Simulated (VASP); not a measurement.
# Na3SeI (Pm-3m) in VASP: single point with LDA

Aim: the single point of Na3SeI with LDA.

Program: VASP 6.6.1. These are calculated values, not measurements. Logs are shortened: lines on timing, memory, paths and dates and some standing lists are left out, and cuts for length are marked.

## Step 1: The cell of the first run

Symmetry: Pm-3m, No. 221, cubic system. The conventional cell has a = 5.362 Å, b = 5.362 Å, c = 5.362 Å, α = 90.00°, β = 90.00°, γ = 90.00°. Around I (site symmetry m-3m) lie 12 Na at 3.79 Å. Se (site symmetry m-3m) is surrounded by 6 Na at 2.68 Å. Na (site symmetry 4/mmm) is surrounded by 2 Se at 2.68 Å.

The cell was built by a generator and needn't be a form met in nature.

## Step 2: Single point, LDA (strain hydro of +0.005)

INCAR

```
SYSTEM = Na3SeI
PREC = Accurate
ENCUT = 520
EDIFF = 1E-7
ISMEAR = 0
SIGMA = 0.01
LREAL = .False.
LASPH = .True.
NELM = 80
ALGO = Normal
ISIF = 2
LWAVE = .False.
LCHARG = .False.
GGA = CA
NBANDS = 25
```

KPOINTS

```
Automatic mesh
0
Gamma
  4 4 4
  0 0 0
```

POSCAR

```
Na3SeI
1.0
    5.3617546272      0.0000000000      0.0000000000
    0.0000000000      5.3617546272      0.0000000000
    0.0000000000      0.0000000000      5.3617546272
I Se Na
1 1 3
Direct
    0.0000000000      0.0000000000      0.0000000000
    0.5000000000      0.5000000000      0.5000000000
    0.5000000000      0.5000000000      0.0000000000
    0.5000000000      0.0000000000      0.5000000000
    0.0000000000      0.5000000000      0.5000000000
```

Potentials or basis: VASP PAW LDA potentials, release 64 (I, Se, Na_pv).

The run is started by

```bash
cat potpaw_LDA.64/I/POTCAR potpaw_LDA.64/Se/POTCAR potpaw_LDA.64/Na_pv/POTCAR > POTCAR
mpirun -np 1 vasp_std > vasp.out
```

OUTCAR:

```text
SYSTEM = Na3SeI
   PREC = Accurate
   ENCUT = 520
   EDIFF = 1E-7
   ISMEAR = 0
   LREAL = .False.
   LASPH = .True.
   NELM = 80
   ISIF = 2
   GGA = CA

 ion  position               nearest neighbor table
   1  0.000  0.000  0.000-
   2  0.500  0.500  0.500-   3 2.68   4 2.68   5 2.68   3 2.68   4 2.68   5 2.68
   3  0.500  0.500  0.000-   2 2.68   2 2.68
   4  0.500  0.000  0.500-   2 2.68   2 2.68
   5  0.000  0.500  0.500-   2 2.68   2 2.68

  LATTYP: Found a simple cubic cell.
 ALAT       =     5.3617546272

  Lattice vectors:

 A1 = (   5.3617546272,   0.0000000000,   0.0000000000)
 A2 = (   0.0000000000,   5.3617546272,   0.0000000000)
 A3 = (   0.0000000000,   0.0000000000,   5.3617546272)

Analysis of symmetry for initial positions (statically):
=====================================================================
 Subroutine PRICEL returns:
 Original cell was already a primitive cell.

 Routine SETGRP: Setting up the symmetry group for a
 simple cubic supercell.

 Subroutine GETGRP returns: Found 48 space group operations
 (whereof 48 operations were pure point group operations)
 out of a pool of 48 trial point group operations.

The static configuration has the point symmetry O_h .

Analysis of symmetry for dynamics (positions and initial velocities):
=====================================================================
 Subroutine PRICEL returns:
 Original cell was already a primitive cell.

 Routine SETGRP: Setting up the symmetry group for a
 simple cubic supercell.

 Subroutine GETGRP returns: Found 48 space group operations
 (whereof 48 operations were pure point group operations)
 out of a pool of 48 trial point group operations.

The dynamic configuration has the point symmetry O_h .

 Subroutine INISYM returns: Found 48 space group operations
 (whereof 48 operations are pure point group operations),
 and found     1 'primitive' translations

----------------------------------------------------------------------------------------

                                     Primitive cell

  volume of cell :     154.1419

  direct lattice vectors                    reciprocal lattice vectors
     5.361754627  0.000000000  0.000000000     0.186506110  0.000000000  0.000000000
     0.000000000  5.361754627  0.000000000     0.000000000  0.186506110  0.000000000
     0.000000000  0.000000000  5.361754627     0.000000000  0.000000000  0.186506110

  length of vectors
     5.361754627  5.361754627  5.361754627     0.186506110  0.186506110  0.186506110

  position of ions in fractional coordinates (direct lattice)
     0.000000000  0.000000000  0.000000000
     0.500000000  0.500000000  0.500000000
     0.500000000  0.500000000  0.000000000
     0.500000000  0.000000000  0.500000000
     0.000000000  0.500000000  0.500000000

  ion indices of the primitive-cell ions
   primitive index   ion index
                 1           1
                 2           2
                 3           3
                 4           4
                 5           5

----------------------------------------------------------------------------------------

 KPOINTS: Automatic mesh

Automatic generation of k-mesh.
 Grid dimensions read from file:
 generate k-points for:    4    4    4

 Generating k-lattice:

  Cartesian coordinates                     Fractional coordinates (reciprocal lattice)
     0.046626528  0.000000000  0.000000000     0.250000000  0.000000000  0.000000000
     0.000000000  0.046626528  0.000000000     0.000000000  0.250000000  0.000000000
     0.000000000  0.000000000  0.046626528     0.000000000  0.000000000  0.250000000

  Length of vectors
     0.046626528  0.046626528  0.046626528

  Shift w.r.t. Gamma in fractional coordinates (k-lattice)
     0.000000000  0.000000000  0.000000000

 Subroutine IBZKPT returns following result:
 ===========================================

 Found     10 irreducible k-points:

 Following reciprocal coordinates:
            Coordinates               Weight
  0.000000  0.000000  0.000000      1.000000
  0.250000  0.000000  0.000000      6.000000
  0.500000  0.000000  0.000000      3.000000
  0.250000  0.250000  0.000000     12.000000
  0.500000  0.250000  0.000000     12.000000
  0.500000  0.500000  0.000000      3.000000
  0.250000  0.250000  0.250000      8.000000
  0.500000  0.250000  0.250000     12.000000
  0.500000  0.500000  0.250000      6.000000
  0.500000  0.500000  0.500000      1.000000
   k-points           NKPTS =     10   k-points in BZ     NKDIM =     10   number of bands    NBANDS=     25
   number of dos      NEDOS =    301   number of ions     NIONS =      5
   total plane-waves  NPLWV =  64000
   dimension x,y,z NGX =    40 NGY =   40 NGZ =   40
   dimension x,y,z NGXF=    80 NGYF=   80 NGZF=   80
   ions per type =               1   1   3
   NGX,Y,Z   is equivalent  to a cutoff of  12.40, 12.40, 12.40 a.u.
   NGXF,Y,Z  is equivalent  to a cutoff of  24.80, 24.80, 24.80 a.u.
 SYSTEM =  Na3SeI
   PREC   = accura    normal or accurate (medium, high low for compatibility)
   ISTART =      0    job   : 0-new  1-cont  2-samecut
   ICHARG =      2    charge: 1-file 2-atom 10-const
   ISPIN  =      1    spin polarized calculation?
   LNONCOLLINEAR =      F non collinear calculations
   LSORBIT =      F    spin-orbit coupling
   LASPH  =      T    aspherical Exc in radial PAW
   ENCUT  =  520.0 eV  38.22 Ry    6.18 a.u.   9.97  9.97  9.97*2*pi/ulx,y,z
   NELM   =     80;   NELMIN=  2; NELMDL= -5     # of ELM steps
   EDIFF  = 0.1E-06   stopping-criterion for ELM
   LREAL  =      F    real-space projection
   EDIFFG = 0.1E-05   stopping-criterion for IOM
   NSW    =      0    number of steps for IOM
   IBRION =     -1    ionic relax: 0-MD 1-quasi-New 2-CG
   NFREE  =      0    steps in history (QN), initial steepest desc. (CG)
   ISIF   =      2    stress and relaxation
   ISYM   =      2    0-nonsym 1-usesym 2-fastsym
   POTIM  = 0.5000    time-step for ionic-motion
   TEBEG  =    0.0;   TEEND  =   0.0 temperature during run
   PSTRESS=    0.0 pullay stress
   NELECT =      34.0000    total number of electrons
   NUPDOWN=      -1.0000    fix difference up-down
   EMIN   =  10.00;   EMAX   =-10.00  energy-range for DOS
   EFERMI =   0.00;   METHOD = LEGACY
   ISMEAR =     0;   SIGMA  =   0.01  broadening in eV -4-tet -1-fermi 0-gaus
   EFERMI_NEDOS =   21; number of points for ismear=-14 and -15
   IALGO  =     38    algorithm
   IMIX   =      4    mixing-type and parameters
     AMIX     =   0.40;   BMIX     =  1.00
     AMIX_MAG =   1.60;   BMIX_MAG =  1.00
  volume/ion in A,a.u.               =      30.83       208.04
  Fermi-wavevector in a.u.,A,eV,Ry     =   0.989147  1.869217 13.312102  0.978412
  Thomas-Fermi vector in A             =   2.120725
   LORBIT       =      0    0 simple, 1 ext, 2 COOP (PROOUT), +10 PAW based schemes
   GGA     = CA    functional components
   LHFCALC =     F    Hartree Fock is set to
   AEXX    =    0.0000 exact exchange contribution
   IVDW    =     0    specifies the selected vdW correction
   LEPSILON=     F    determine dielectric tensor
   LRPA    =     F    only Hartree local field effects (RPA)
 non-spin polarized calculation
 Gauss-broadening in eV      SIGMA  =   0.01
  energy-cutoff  :      520.00
  volume of cell :      154.14
 maximum number of plane-waves:      4224
 NGX is ok and might be reduce to    40
   NGX = 19   NGY = 19   NGZ = 19

 number of electron      33.9999939 magnetization

 Free energy of the ion-electron system (eV)
  ---------------------------------------------------
  ext. energy  EPLUGINS =         0.00000000
  ---------------------------------------------------
  free energy    TOTEN  =       -15.80321516 eV

  energy without entropy =      -15.80321516  energy(sigma->0) =      -15.80321516

 E-fermi :   0.1737     XC(G=0):  -7.8498

 val. band max:        0.0332245196   @ k =   0.0000   0.0000   0.0000
 cond. band min:       2.2330669506   @ k =   0.0000   0.0000   0.0000
 fundamental gap:      2.1998424310
 Fermi energy:         0.1736969176

 k-point     1 :       0.0000    0.0000    0.0000
  band No.  band energies     occupation
      1     -22.4528      2.00000
      2     -22.4528      2.00000
      3     -22.4528      2.00000
      4     -22.4467      2.00000
      5     -22.4467      2.00000
      6     -22.4467      2.00000
[... 17 lines left out ...]
     24       8.9032      0.00000
     25       8.9032      0.00000

 k-point     2 :       0.2500    0.0000    0.0000
  band No.  band energies     occupation
      1     -22.4518      2.00000
      2     -22.4516      2.00000
      3     -22.4516      2.00000
      4     -22.4472      2.00000
      5     -22.4472      2.00000
      6     -22.4468      2.00000
[... 17 lines left out ...]
     24       7.4794      0.00000
     25       7.9639      0.00000

 k-point     3 :       0.5000    0.0000    0.0000
  band No.  band energies     occupation
      1     -22.4507      2.00000
      2     -22.4498      2.00000
      3     -22.4498      2.00000
      4     -22.4484      2.00000
      5     -22.4484      2.00000
      6     -22.4469      2.00000
[... 17 lines left out ...]
     24       7.0289      0.00000
     25       7.0289      0.00000

 k-point     4 :       0.2500    0.2500    0.0000
  band No.  band energies     occupation
      1     -22.4543      2.00000
      2     -22.4507      2.00000
      3     -22.4498      2.00000
      4     -22.4487      2.00000
      5     -22.4475      2.00000
      6     -22.4437      2.00000
[... 17 lines left out ...]
     24       6.9686      0.00000
     25       8.5041      0.00000
[... 85 lines left out ...]
 k-point     8 :       0.5000    0.2500    0.2500
  band No.  band energies     occupation
      1     -22.4558      2.00000
      2     -22.4547      2.00000
      3     -22.4536      2.00000
      4     -22.4442      2.00000
      5     -22.4425      2.00000
      6     -22.4416      2.00000
[... 17 lines left out ...]
     24       8.2631      0.00000
     25       8.7301      0.00000

 k-point     9 :       0.5000    0.5000    0.2500
  band No.  band energies     occupation
      1     -22.4580      2.00000
      2     -22.4552      2.00000
      3     -22.4552      2.00000
      4     -22.4420      2.00000
      5     -22.4420      2.00000
      6     -22.4394      2.00000
[... 17 lines left out ...]
     24       9.0760      0.00000
     25       9.1156      0.00000

 k-point    10 :       0.5000    0.5000    0.5000
  band No.  band energies     occupation
      1     -22.4579      2.00000
      2     -22.4579      2.00000
      3     -22.4579      2.00000
      4     -22.4394      2.00000
      5     -22.4394      2.00000
      6     -22.4394      2.00000
[... 17 lines left out ...]
     24       7.9505      0.00000
     25       8.3280      0.00000

------------------------ aborting loop because EDIFF is reached ----------------------------------------

  FORCE on cell =-STRESS in cart. coord.  units (eV):
  Direction    XX          YY          ZZ          XY          YZ          ZX
  --------------------------------------------------------------------------------------
  -------------------------------------------------------------------------------------
  Total       -0.3188471     -0.3188471     -0.3188471     -0.0000000      0.0000000     -0.0000000
  in kB       -3.3141510     -3.3141510     -3.3141510     -0.0000000      0.0000000     -0.0000000
  external PRESSURE =      -3.3141510 kB  Pullay stress =       0.0000000 kB

 VOLUME and BASIS-vectors are now :
 -----------------------------------------------------------------------------
  energy-cutoff  :      520.00
  volume of cell :      154.14
      direct lattice vectors                 reciprocal lattice vectors
     5.361754627  0.000000000  0.000000000     0.186506110  0.000000000  0.000000000
     0.000000000  5.361754627  0.000000000     0.000000000  0.186506110  0.000000000
     0.000000000  0.000000000  5.361754627     0.000000000  0.000000000  0.186506110

 POSITION                                       TOTAL-FORCE (eV/Angst)
 -----------------------------------------------------------------------------------
      0.00000      0.00000      0.00000         0.000000      0.000000      0.000000
      2.68088      2.68088      2.68088         0.000000      0.000000      0.000000
      2.68088      2.68088      0.00000         0.000000      0.000000      0.000000
      2.68088      0.00000      2.68088         0.000000      0.000000      0.000000
      0.00000      2.68088      2.68088         0.000000      0.000000      0.000000
 -----------------------------------------------------------------------------------
    total drift:                               -0.000000      0.000000     -0.000000

  FREE ENERGIE OF THE ION-ELECTRON SYSTEM (eV)
  ---------------------------------------------------
  free  energy   TOTEN  =       -15.8032151622 eV

  energy  without entropy=      -15.8032151622  energy(sigma->0) =      -15.80321516
```

It took 32 s on 1 thread of Intel Xeon 6975P-C (Granite Rapids), shared host; peak memory 0.21 GiB.

Results:

| Property | Result |
| --- | --- |
| Free energy | -15.8032 eV |
| Pressure | -0.3 GPa |
| Band gap on the k mesh | 2.20 eV, direct |

Caveat: spin-orbit coupling is left out, which moves the levels of the heavy elements.
